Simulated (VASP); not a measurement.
Given:

```yaml
crystal:
  lattice:
    - [0.00000, 1.98919, 1.98919]
    - [1.99919, 0.00000, 1.98919]
    - [1.99919, 1.98919, 0.00000]
  atoms:
    - { symbol: Li, position: [0.00000, 0.00000, 0.00000] }
    - { symbol: H, position: [0.50000, 0.50000, 0.50000] }
```

All values below come from PBE GGA, VASP's PBE PAW potentials (set 64) (plane waves; VASP 6.6.1). Settings: 600 eV cut-off, 10×10×10 Γ-centred mesh, Gaussian smearing of 0.050 eV, potentials Li_sv H.

### Question
Estimate the energy per atom (σ→0).

### Answer

energy per atom (σ→0): -3.063 eV/atom

The compound is LiH in the rock salt structure. This cell was strained or had an atom moved on purpose.
